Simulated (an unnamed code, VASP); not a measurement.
# Cu (Cu wire along [100], 25 atoms a period) in two plane-wave programs, part 2 of 2

Wanted: the spread between two codes on one cell, functional and k mesh. The structure shown is the end of the unnamed-code relaxation below.

VASP 6.6.1 and the unnamed code.

So far: Starting point; the unnamed code: relaxation, PBE.

## Step 3: VASP: single point, PBE

Level of this step: PBE; plane waves and PAW (Cu) (VASP).

The same cell, functional, mesh and smearing now go to VASP, with its own data sets.

Lines of VASP's logs that name or quote its potential files are left out.

File INCAR:

```
SYSTEM = Cu
PREC = Accurate
ENCUT = 600
EDIFF = 1E-06
NELM = 120
ISMEAR = -1
SIGMA = 0.05
LREAL = .FALSE.
ALGO = Normal
GGA = PE
NBANDS = 160
LASPH = .TRUE.
LORBIT = 11
LWAVE = .FALSE.
LCHARG = .FALSE.
ISIF = 2
GGA_COMPAT = .FALSE.
KPAR = 4
```

File POSCAR:

```
Cu
1.0
   14.0600000000      0.0000000000      0.0000000000
    0.0000000000     14.0600000000      0.0000000000
    0.0000000000      0.0000000000      2.5598747557
Cu
25
Direct
    0.2038427339      0.2038427339      0.0000000000
    0.1927894389      0.5000000000      0.0000000000
    0.2038427339      0.7961572661      0.0000000000
    0.3449573553      0.3449573553      0.0000000000
    0.3449573553      0.6550426447      0.0000000000
    0.5000000000      0.1927894389      0.0000000000
    0.5000000000      0.5000000000      0.0000000000
    0.5000000000      0.8072105611      0.0000000000
    0.6550426447      0.3449573553      0.0000000000
    0.6550426447      0.6550426447      0.0000000000
    0.7961572661      0.2038427339      0.0000000000
    0.8072105611      0.5000000000      0.0000000000
    0.7961572661      0.7961572661      0.0000000000
    0.1895126079      0.3512963878      0.5000000000
    0.1895126079      0.6487036122      0.5000000000
    0.3512963878      0.1895126079      0.5000000000
    0.3459061703      0.5000000000      0.5000000000
    0.3512963878      0.8104873921      0.5000000000
    0.5000000000      0.3459061703      0.5000000000
    0.5000000000      0.6540938297      0.5000000000
    0.6487036122      0.1895126079      0.5000000000
    0.6540938297      0.5000000000      0.5000000000
    0.6487036122      0.8104873921      0.5000000000
    0.8104873921      0.3512963878      0.5000000000
    0.8104873921      0.6487036122      0.5000000000
```

File KPOINTS:

```
Automatic mesh
0
Gamma
1 1 23
0 0 0
```

PAW data sets: Cu (PBE family, release 64).

Started as:

```
mpirun -np 4 vasp_std
```

Numbers of over 12 decimals in the logs are rounded to 6 here.

The log of the run:

```text
[banner, memory and clock lines left out]
running    4 mpi-ranks, on    1 nodes
 distrk:  each k-point on    1 cores,    4 groups
 distr:  one band on    1 cores,    1 groups

 POSCAR found type information on POSCAR Cu
 POSCAR found :  1 types and      25 ions
|                                                                             |
|               ----> ADVICE to this user running VASP <----                  |
|                                                                             |
|     You have a (more or less) 'large supercell' and for larger cells it     |
|     might be more efficient to use real-space projection operators.         |
|     Therefore, try LREAL= Auto in the INCAR file.                           |
|     Mind: For very accurate calculation, you might also keep the            |
|     reciprocal projection scheme (i.e. LREAL=.FALSE.).                      |
|                                                                             |

 LDA part: xc-table for (Slater+PW92), standard interpolation
 POSCAR, INCAR and KPOINTS ok, starting setup
 FFT: planning ... GRIDC
 FFT: planning ... GRID_SOFT
 FFT: planning ... GRID
 WAVECAR not read
 entering main loop
       N       E                     dE             d eps       ncg     rms          rms(c)
DAV:   1     0.296299581496E+04    0.29630E+04   -0.12670E+05  3840   0.288E+03
DAV:   2     0.417267396995E+03   -0.25457E+04   -0.24831E+04  3840   0.609E+02
DAV:   3    -0.677576714561E+02   -0.48503E+03   -0.45126E+03  3840   0.284E+02
DAV:   4    -0.101606071326E+03   -0.33848E+02   -0.31894E+02  4152   0.100E+02
DAV:   5    -0.102594739108E+03   -0.98867E+00   -0.98202E+00  5072   0.165E+01    0.362E+01
DAV:   6    -0.936118692369E+02    0.89829E+01   -0.25358E+02  4288   0.133E+02    0.204E+01
DAV:   7    -0.835734253526E+02    0.10038E+02   -0.48979E+01  4456   0.644E+01    0.332E+00
DAV:   8    -0.837471414247E+02   -0.17372E+00   -0.60339E+00  4544   0.415E+01    0.363E+00
DAV:   9    -0.836445315626E+02    0.10261E+00   -0.15214E+00  4792   0.197E+01    0.261E+00
DAV:  10    -0.835339357453E+02    0.11060E+00   -0.31368E-01  5864   0.611E+00    0.871E-01
DAV:  11    -0.835328771297E+02    0.10586E-02   -0.15418E-01  4208   0.595E+00    0.412E-01
DAV:  12    -0.835326188682E+02    0.25826E-03   -0.32641E-02  4128   0.296E+00    0.280E-01
DAV:  13    -0.835328118123E+02   -0.19294E-03   -0.14323E-02  4480   0.176E+00    0.177E-01
DAV:  14    -0.835330169115E+02   -0.20510E-03   -0.40812E-03  4424   0.118E+00    0.127E-01
DAV:  15    -0.835331230249E+02   -0.10611E-03   -0.13152E-03  5080   0.357E-01    0.607E-02
DAV:  16    -0.835333640520E+02   -0.24103E-03   -0.87317E-04  4696   0.482E-01    0.538E-02
DAV:  17    -0.835334343703E+02   -0.70318E-04   -0.37582E-04  5376   0.303E-01    0.616E-02
DAV:  18    -0.835333755190E+02    0.58851E-04   -0.33162E-04  4472   0.239E-01    0.112E-02
DAV:  19    -0.835333786849E+02   -0.31659E-05   -0.62997E-05  4680   0.877E-02    0.142E-02
DAV:  20    -0.835333737737E+02    0.49112E-05   -0.26604E-05  4192   0.744E-02    0.963E-03
DAV:  21    -0.835333721406E+02    0.16330E-05   -0.16689E-05  4304   0.478E-02    0.652E-03
DAV:  22    -0.835333720527E+02    0.87959E-07   -0.59684E-06  3936   0.296E-02
   1 F= -.83533372E+02 E0= -.83501950E+02  d E =-.628438E-01
```

OUTCAR, selected parts (step 3):

```text
ion  position               nearest neighbor table
   1  0.204  0.204  0.000-  14 2.44  16 2.44  14 2.44  16 2.44
   2  0.193  0.500  0.000-  14 2.45  15 2.45  14 2.45  15 2.45  17 2.50  17 2.50
   3  0.204  0.796  0.000-  15 2.44  18 2.44  15 2.44  18 2.44
   4  0.345  0.345  0.000-  17 2.53  19 2.53  17 2.53  19 2.53  14 2.53  16 2.53  14 2.53  16 2.53

  LATTYP: Found a simple tetragonal cell.
 ALAT       =    14.0600000000
 C/A-ratio  =     0.1820679058

 Subroutine GETGRP returns: Found 16 space group operations
 (whereof 16 operations were pure point group operations)

The static configuration has the point symmetry D_4h.

 Found     12 irreducible k-points:

   k-points           NKPTS =     12   k-points in BZ     NKDIM =     12   number of bands    NBANDS=    160

   dimension x,y,z NGX =   112 NGY =  112 NGZ =   20
   dimension x,y,z NGXF=   224 NGYF=  224 NGZF=   40

   ENCUT  =  600.0 eV  44.10 Ry    6.64 a.u.  28.08 28.08  5.11*2*pi/ulx,y,z

   NELECT =     275.0000    total number of electrons

 k-points in reciprocal lattice and weights: Automatic mesh
   0.00000000  0.00000000  0.00000000       0.043
   0.00000000  0.00000000  0.04347826       0.087
   0.00000000  0.00000000  0.08695652       0.087
   0.00000000  0.00000000  0.13043478       0.087
   0.00000000  0.00000000  0.17391304       0.087
   0.00000000  0.00000000  0.21739130       0.087
   0.00000000  0.00000000  0.26086957       0.087
   0.00000000  0.00000000  0.30434783       0.087
   0.00000000  0.00000000  0.34782609       0.087
   0.00000000  0.00000000  0.39130435       0.087
   0.00000000  0.00000000  0.43478261       0.087
   0.00000000  0.00000000  0.47826087       0.087

 average (electrostatic) potential at core
       1 -68.2753       2 -68.4858       3 -68.2753       4 -68.6218       5 -68.6218
       6 -68.4858       7 -68.6866       8 -68.4858       9 -68.6218      10 -68.6218
      11 -68.2753      12 -68.4858      13 -68.2753      14 -68.4475      15 -68.4475
      16 -68.4475      17 -68.6585      18 -68.4475      19 -68.6585      20 -68.6585
      21 -68.4475      22 -68.6585      23 -68.4475      24 -68.4475      25 -68.4475

 E-fermi :   2.5924

 k-point     1 :       0.0000    0.0000    0.0000
  band No.  band energies     occupation
    ...
    140       1.6754      2.00000
    141       1.7432      2.00000
    142       1.7432      2.00000
    143       2.4150      1.94406
    144       2.4150      1.94406
    145       2.7649      0.06158
    146       2.7649      0.06158
    147       3.1022      0.00007
    148       3.2173      0.00001
    149       3.5510      0.00000
    ...

 k-point     2 :       0.0000    0.0000    0.0435
  band No.  band energies     occupation
    ...
    140       1.7783      2.00000
    141       1.8118      2.00000
    142       1.8118      2.00000
    143       2.4876      1.78100
    144       2.4876      1.78100
    145       2.8793      0.00642
    146       2.8793      0.00642
    147       3.1664      0.00002
    148       3.2807      0.00000
    149       3.6002      0.00000
    ...

 k-point     3 :       0.0000    0.0000    0.0870
  band No.  band energies     occupation
    ...
    138       1.5028      2.00000
    139       1.9287      2.00000
    140       1.9827      1.99999
    141       1.9827      1.99999
    142       2.0167      1.99998
    143       2.6765      0.31376
    144       2.6765      0.31376
    145       3.1856      0.00001
    146       3.1856      0.00001
    147       3.3453      0.00000
    ...

  Total       -0.1596594     -0.1596594      1.5548383      0.0000000      0.0000000      0.0000000
  in kB       -0.5054935     -0.5054935      4.9227350      0.0000000      0.0000000      0.0000000
  external PRESSURE =       1.3039160 kB  Pullay stress =       0.0000000 kB

  energy-cutoff  :      600.00
  volume of cell :      506.05
      direct lattice vectors                 reciprocal lattice vectors
    14.060000000  0.000000000  0.000000000     0.071123755  0.000000000  0.000000000
     0.000000000 14.060000000  0.000000000     0.000000000  0.071123755  0.000000000
     0.000000000  0.000000000  2.559874756     0.000000000  0.000000000  0.390644112

 POSITION                                       TOTAL-FORCE (eV/Angst)
 -----------------------------------------------------------------------------------
      2.86603      2.86603      0.00000        -0.028831     -0.028831      0.000000
      2.71062      7.03000      0.00000        -0.020787     -0.000000     -0.000000
      2.86603     11.19397      0.00000        -0.028831      0.028831      0.000000
      4.85010      4.85010      0.00000        -0.002493     -0.002493      0.000000
      4.85010      9.20990      0.00000        -0.002493      0.002493     -0.000000
      7.03000      2.71062      0.00000         0.000000     -0.020787      0.000000
      7.03000      7.03000      0.00000         0.000000     -0.000000      0.000000
      7.03000     11.34938      0.00000         0.000000      0.020787      0.000000
      9.20990      4.85010      0.00000         0.002493     -0.002493      0.000000
      9.20990      9.20990      0.00000         0.002493      0.002493      0.000000
     11.19397      2.86603      0.00000         0.028831     -0.028831     -0.000000
     11.34938      7.03000      0.00000         0.020787     -0.000000      0.000000
     11.19397     11.19397      0.00000         0.028831      0.028831      0.000000
      2.66455      4.93923      1.27994        -0.022171     -0.001036     -0.000000
      2.66455      9.12077      1.27994        -0.022171      0.001036      0.000000
      4.93923      2.66455      1.27994        -0.001036     -0.022171     -0.000000
      4.86344      7.03000      1.27994         0.000089     -0.000000      0.000000
      4.93923     11.39545      1.27994        -0.001036      0.022171     -0.000000
      7.03000      4.86344      1.27994         0.000000      0.000089      0.000000
      7.03000      9.19656      1.27994         0.000000     -0.000089      0.000000
      9.12077      2.66455      1.27994         0.001036     -0.022171     -0.000000
      9.19656      7.03000      1.27994        -0.000089     -0.000000     -0.000000
      9.12077     11.39545      1.27994         0.001036      0.022171      0.000000
     11.39545      4.93923      1.27994         0.022171     -0.001036      0.000000
     11.39545      9.12077      1.27994         0.022171      0.001036      0.000000
 -----------------------------------------------------------------------------------
    total drift:                                0.000000      0.000000      0.000000

  FREE ENERGIE OF THE ION-ELECTRON SYSTEM (eV)
  ---------------------------------------------------
  free  energy   TOTEN  =       -83.5333720527 eV

  energy  without entropy=      -83.4705282255  energy(sigma->0) =      -83.50195014

 total charge
# of ion       s       p       d       tot
------------------------------------------
    1        0.473   0.239   9.214   9.927
    2        0.471   0.315   9.184   9.971
    3        0.473   0.239   9.214   9.927
    4        0.436   0.352   9.193   9.981
    5        0.436   0.352   9.193   9.981
    6        0.471   0.315   9.184   9.971
    7        0.444   0.369   9.178   9.991
    8        0.471   0.315   9.184   9.971
    9        0.436   0.352   9.193   9.981
   10        0.436   0.352   9.193   9.981
   11        0.473   0.239   9.214   9.927
   12        0.471   0.315   9.184   9.971
   13        0.473   0.239   9.214   9.927
   14        0.464   0.307   9.192   9.962
   15        0.464   0.307   9.192   9.962
   16        0.464   0.307   9.192   9.962
   17        0.443   0.362   9.185   9.990
   18        0.464   0.307   9.192   9.962
   19        0.443   0.362   9.185   9.990
   20        0.443   0.362   9.185   9.990
   21        0.464   0.307   9.192   9.962
   22        0.443   0.362   9.185   9.990
   23        0.464   0.307   9.192   9.962
   24        0.464   0.307   9.192   9.962
   25        0.464   0.307   9.192   9.962
--------------------------------------------------
tot         11.448   7.895 229.817 249.161

[... 3 further parts left out ...]
```

This run has no spin polarisation. Its electron count is odd, so without a moment it is a metal by construction.

## Step 4: Comparison

Known differences besides the potentials themselves: the data sets hold 475 valence electrons in the unnamed code (on its PAW soft_1 files) and 275 in VASP; the cutoff is 420 eV in the unnamed code and 600 eV in VASP; the unnamed code's pressure holds a Pulay correction, VASP's none. Total energies have different zeros and are not compared.

Both answers:

| quantity | unnamed code | VASP | difference |
| --- | --- | --- | --- |
| pressure (GPa) | -0.27 | 0.13 | -0.40 |

The largest component of a force difference here is 28 meV/Å.

## Step 5: Results

| Property | Result |
| --- | --- |
| r.m.s. force difference (single point, PBE) | 13 meV/Å |

What this shows: The r.m.s. force difference is 13 meV/Å (single point, PBE), beyond the 12 meV/Å picked in this series as the mark of a large difference. The data sets hold unlike numbers of valence electrons (475 in the unnamed code and 275 in VASP), so part of the differences may come from the potentials. What causes the difference of the single point, PBE pair stays open here. How closely two codes agree says nothing of how well the functional describes the real material.

[Lines on the potential files, build, host, timing and source positions are cut from VASP's logs without a mark.]

[Logs are printed without paths, hosts, clocks, repeated set-up lines and the standing remarks that a program may print on its own settings, such as how far it seeks lower states.]

[Hosts, paths, dates, database ids (printed as entryN), source tags and the programs' standing remarks are cut or masked in the printed files.]

[VASP runs that did not converge can be left out without a line of their own.]
